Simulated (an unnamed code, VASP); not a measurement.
**Si7C in two plane-wave programs**

Aim: how closely do two programs agree when they are given the same cell, functional and k mesh? The cell is generated by rule, not measured, and may not be a known phase. The cell is taken from a series of runs on this material, whose earlier steps may have relaxed, scaled, displaced or heated it; both programs get it as it stands.

Main program and level: unnamed code; plane waves, with VASP 6.6.1 beside it; PBEsol.

The structure was built from a prototype and need not be the compound's stable phase.

### 1. Set-up

Symmetry: P-43m, No. 215, cubic system. Conventional cell: a = 5.159 Å, b = 5.159 Å, c = 5.159 Å, α = 90.00°, β = 90.00°, γ = 90.00°. C has 4 Si at 2.00 Å nearest. Si has 4 Si at 2.32 Å nearest. Nearest to Si lie 1 C at 2.00 Å and 3 Si at 2.32 Å. Farther neighbours are not listed.

Structure file:

```
C Si
1.0
     5.15913    0.00000    0.00000
     0.00000    5.15913    0.00000
     0.00000    0.00000    5.15913
C Si
1 7
Direct
  0.00000 0.00000 0.00000
  0.50000 0.50000 0.00000
  0.50000 0.00000 0.50000
  0.00000 0.50000 0.50000
  0.22387 0.22387 0.22387
  0.77613 0.77613 0.22387
  0.77613 0.22387 0.77613
  0.22387 0.77613 0.77613
```

### 2. VASP: zone-centre phonons, PBEsol

Second derivatives magnify differences that forces hide, and they need a tight electronic threshold.

Lines of VASP's logs that name or quote its potential files are left out.

INCAR

```
SYSTEM = Si7C
PREC = Accurate
ENCUT = 600
EDIFF = 1E-08
NELM = 120
ISMEAR = 0
SIGMA = 0.02
LREAL = .FALSE.
ALGO = Normal
GGA = PS
NBANDS = 24
LORBIT = 11
LWAVE = .FALSE.
LCHARG = .FALSE.
ISIF = 2
IBRION = 8
LASPH = .TRUE.
GGA_COMPAT = .FALSE.
KPAR = 2
```

POSCAR

```
Si7C
1.0
    5.1591347225      0.0000000000      0.0000000000
    0.0000000000      5.1591347225      0.0000000000
    0.0000000000      0.0000000000      5.1591347225
C Si
1 7
Direct
    0.0000000000      0.0000000000      0.0000000000
    0.5000000000      0.5000000000      0.0000000000
    0.5000000000      0.0000000000      0.5000000000
    0.0000000000      0.5000000000      0.5000000000
    0.2238696363      0.2238696363      0.2238696363
    0.7761303637      0.7761303637      0.2238696363
    0.7761303637      0.2238696363      0.7761303637
    0.2238696363      0.7761303637      0.7761303637
```

KPOINTS

```
Automatic mesh
0
Gamma
6 6 6
0 0 0
```

Potentials, in the order of the species: C and Si (PBE family, release 64).

Launch:

```bash
$ mpirun -np 2 vasp_std
```

Numbers of over 12 decimals in the logs are rounded to 6 here.

The log of the run:

```text
[banner, memory and clock lines left out]
running    2 mpi-ranks, on    1 nodes
 distrk:  each k-point on    1 cores,    2 groups
 distr:  one band on    1 cores,    1 groups

 POSCAR found type information on POSCAR C Si
 POSCAR found :  2 types and       8 ions
|                                                                             |
|               ----> ADVICE to this user running VASP <----                  |
|                                                                             |
|     You enforced a specific xc type in the INCAR file but a different       |
|     [... a line on the potential file left out ...]
|     I HOPE YOU KNOW WHAT YOU ARE DOING!                                     |
|                                                                             |

 LDA part: xc-table for (Slater+PW92), standard interpolation
 POSCAR, INCAR and KPOINTS ok, starting setup
 FFT: planning ... GRIDC
 FFT: planning ... GRID_SOFT
 FFT: planning ... GRID
 WAVECAR not read
 entering main loop
       N       E                     dE             d eps       ncg     rms          rms(c)
DAV:   1     0.764652263529E+02    0.76465E+02   -0.13841E+04   960   0.127E+03
DAV:   2    -0.432582439449E+02   -0.11972E+03   -0.10981E+03  1240   0.167E+02
DAV:   3    -0.502381274692E+02   -0.69799E+01   -0.68465E+01  1256   0.387E+01
DAV:   4    -0.504012516006E+02   -0.16312E+00   -0.16286E+00  1208   0.702E+00
DAV:   5    -0.504051761637E+02   -0.39246E-02   -0.39223E-02  1288   0.102E+00    0.113E+01
DAV:   6    -0.487666640782E+02    0.16385E+01   -0.33583E+00  1256   0.945E+00    0.648E+00
DAV:   7    -0.485608253972E+02    0.20584E+00   -0.11488E+00  1128   0.539E+00    0.281E+00
DAV:   8    -0.485139777700E+02    0.46848E-01   -0.17040E-01  1320   0.213E+00    0.560E-01
DAV:   9    -0.485110464139E+02    0.29314E-02   -0.30608E-02  1288   0.107E+00    0.185E-01
DAV:  10    -0.485116318273E+02   -0.58541E-03   -0.51245E-03  1200   0.336E-01    0.103E-01
DAV:  11    -0.485116780370E+02   -0.46210E-04   -0.54154E-04  1384   0.132E-01    0.355E-02
DAV:  12    -0.485116591777E+02    0.18859E-04   -0.18340E-04  1312   0.764E-02    0.141E-02
DAV:  13    -0.485116628060E+02   -0.36282E-05   -0.31758E-05  1176   0.291E-02    0.766E-03
DAV:  14    -0.485116617224E+02    0.10836E-05   -0.43559E-06  1200   0.100E-02    0.356E-03
DAV:  15    -0.485116617803E+02   -0.57938E-07   -0.52773E-07  1232   0.414E-03    0.137E-03
DAV:  16    -0.485116617560E+02    0.24270E-07   -0.51410E-08  1224   0.123E-03    0.114E-03
DAV:  17    -0.485116617313E+02    0.24785E-07   -0.16233E-08   952   0.756E-04    0.487E-04
DAV:  18    -0.485116617243E+02    0.69826E-08   -0.20952E-08   848   0.622E-04
   1 F= -.48511662E+02 E0= -.48511590E+02  d E =-.142835E-03
 Linear response reoptimize wavefunctions to high precision
DAV:   1    -0.485116617255E+02   -0.11810E-08   -0.14660E-09   728   0.209E-04
DAV:   2    -0.485116617254E+02    0.40018E-10   -0.17087E-10   616   0.710E-05
 Linear response DOF=           4
 Linear response progress:
  Degree of freedom:   1/  4
       N       E                     dE             d eps       ncg     rms          rms(c)
RMM:   1    -0.125623127944E+00   -0.12562E+00    0.12588E-01  5154   0.179E+00
RMM:   2    -0.121403788007E+00    0.42193E-02   -0.51522E-03  3908   0.362E-01    0.153E-01
RMM:   3    -0.121550784304E+00   -0.14700E-03   -0.10694E-03  4198   0.128E-01    0.816E-02
RMM:   4    -0.122082495062E+00   -0.53171E-03   -0.47529E-04  4179   0.822E-02    0.228E-02
RMM:   5    -0.122106275577E+00   -0.23781E-04   -0.13187E-05  4344   0.191E-02    0.549E-03
RMM:   6    -0.122122377209E+00   -0.16102E-04   -0.13686E-06  4489   0.446E-03    0.127E-03
RMM:   7    -0.122106326133E+00    0.16051E-04   -0.70514E-08  4378   0.191E-03    0.463E-04
RMM:   8    -0.122107482387E+00   -0.11563E-05   -0.16185E-08  4578   0.414E-04    0.113E-04
RMM:   9    -0.122108504506E+00   -0.10221E-05    0.12245E-08  4584   0.152E-04    0.315E-05
RMM:  10    -0.122108358007E+00    0.14650E-06    0.74584E-08  4563   0.551E-05    0.860E-06
RMM:  11    -0.122108382723E+00   -0.24716E-07    0.17603E-08  4757   0.160E-05    0.396E-06
RMM:  12    -0.122108400057E+00   -0.17334E-07    0.78921E-08  4492   0.116E-05    0.748E-07
RMM:  13    -0.122108399253E+00    0.80333E-09    0.23098E-08  3499   0.772E-06    0.316E-07
 first order change of Fermi-energy  -0.86482E-04
 force on displaced ion       1 direction 1 : -12.322   0.000  -0.000
 Linear response progress:
  Degree of freedom:   2/  4
       N       E                     dE             d eps       ncg     rms          rms(c)
RMM:   1    -0.277884800602E-01   -0.27788E-01    0.90212E-03 10364   0.798E-01
RMM:   2    -0.224888319176E-01    0.52996E-02   -0.18997E-03  6169   0.214E-01    0.125E-01
RMM:   3    -0.224096063078E-01    0.79226E-04   -0.60084E-04  6370   0.752E-02    0.646E-02
RMM:   4    -0.225554412569E-01   -0.14583E-03   -0.21376E-04  6611   0.428E-02    0.205E-02
RMM:   5    -0.225529769014E-01    0.24644E-05   -0.15221E-05  6696   0.144E-02    0.426E-03
RMM:   6    -0.225704157041E-01   -0.17439E-04   -0.26439E-06  6763   0.432E-03    0.193E-03
RMM:   7    -0.225617094824E-01    0.87062E-05   -0.29275E-07  6974   0.179E-03    0.568E-04
RMM:   8    -0.225632352770E-01   -0.15258E-05    0.65601E-08  7065   0.381E-04    0.176E-04
RMM:   9    -0.225642636991E-01   -0.10284E-05   -0.31085E-08  7040   0.234E-04    0.305E-05
RMM:  10    -0.225641577045E-01    0.10599E-06    0.12567E-08  7108   0.704E-05    0.103E-05
RMM:  11    -0.225641640255E-01   -0.63211E-08   -0.15607E-08  7203   0.224E-05    0.553E-06
 first order change of Fermi-energy   0.34670E-04
 force on displaced ion       2 direction 1 : -14.078   0.000   0.000
 Linear response progress:
  Degree of freedom:   3/  4
       N       E                     dE             d eps       ncg     rms          rms(c)
RMM:   1    -0.253136650282E-01   -0.25314E-01    0.56418E-03  6413   0.742E-01
RMM:   2    -0.212457877198E-01    0.40679E-02   -0.17018E-03  4041   0.199E-01    0.935E-02
RMM:   3    -0.212576985546E-01   -0.11911E-04   -0.21126E-04  4273   0.509E-02    0.520E-02
RMM:   4    -0.213629333746E-01   -0.10523E-03   -0.10871E-04  4270   0.331E-02    0.127E-02
RMM:   5    -0.213476553886E-01    0.15278E-04   -0.47003E-06  4407   0.944E-03    0.288E-03
RMM:   6    -0.213499932118E-01   -0.23378E-05   -0.12687E-07  4423   0.204E-03    0.129E-03
RMM:   7    -0.213467018519E-01    0.32914E-05    0.17976E-08  4556   0.801E-04    0.404E-04
RMM:   8    -0.213476139180E-01   -0.91207E-06   -0.45177E-08  4536   0.252E-04    0.590E-05
RMM:   9    -0.213476823811E-01   -0.68463E-07   -0.10857E-08  4678   0.683E-05    0.205E-05
RMM:  10    -0.213476406384E-01    0.41743E-07   -0.23136E-08  4602   0.362E-05    0.595E-06
RMM:  11    -0.213476553445E-01   -0.14706E-07   -0.40499E-08  4721   0.168E-05    0.257E-06
RMM:  12    -0.213476441996E-01    0.11145E-07   -0.25238E-08  4218   0.135E-05    0.418E-07
RMM:  13    -0.213476449365E-01   -0.73691E-09   -0.40590E-08  3042   0.109E-05    0.236E-07
 first order change of Fermi-energy  -0.98283E-04
 force on displaced ion       2 direction 3 :  -0.000   0.000 -11.822
 Linear response progress:
  Degree of freedom:   4/  4
       N       E                     dE             d eps       ncg     rms          rms(c)
RMM:   1    -0.263571985016E-01   -0.26357E-01    0.14191E-02  9149   0.858E-01
RMM:   2    -0.214458113189E-01    0.49114E-02   -0.21066E-03  5236   0.248E-01    0.114E-01
RMM:   3    -0.213840910694E-01    0.61720E-04   -0.33730E-04  5593   0.688E-02    0.618E-02
RMM:   4    -0.214417400924E-01   -0.57649E-04   -0.12139E-04  5736   0.356E-02    0.209E-02
RMM:   5    -0.214523445464E-01   -0.10604E-04   -0.99062E-06  5819   0.100E-02    0.630E-03
RMM:   6    -0.214448119625E-01    0.75326E-05   -0.47154E-07  5804   0.364E-03    0.146E-03
RMM:   7    -0.214435756340E-01    0.12363E-05   -0.92192E-09  5983   0.946E-04    0.481E-04
RMM:   8    -0.214440422579E-01   -0.46662E-06   -0.20246E-07  5919   0.361E-04    0.889E-05
RMM:   9    -0.214438087760E-01    0.23348E-06   -0.12905E-07  6138   0.122E-04    0.273E-05
RMM:  10    -0.214438607797E-01   -0.52004E-07   -0.14644E-07  6246   0.462E-05    0.124E-05
RMM:  11    -0.214438610977E-01   -0.31796E-09   -0.11567E-07  6115   0.226E-05    0.419E-06
RMM:  12    -0.214438449901E-01    0.16108E-07   -0.54669E-08  6049   0.133E-05    0.168E-06
RMM:  13    -0.214438458644E-01   -0.87427E-09   -0.81481E-08  5468   0.920E-06    0.321E-07
 first order change of Fermi-energy  -0.26701E+00
 force on displaced ion       5 direction 1 : -13.933   0.289   0.289
 Linear response finished
```

(Part 1 of 2 ends here.)

[Lines on the potential files, build, host, timing and source positions are cut from VASP's logs without a mark.]

[Logs are printed without paths, hosts, clocks, repeated set-up lines and the standing remarks that a program may print on its own settings, such as how far it seeks lower states.]

[Hosts, paths, dates, database ids (printed as entryN), source tags and the programs' standing remarks are cut or masked in the printed files.]

[VASP runs that did not converge can be left out without a line of their own.]
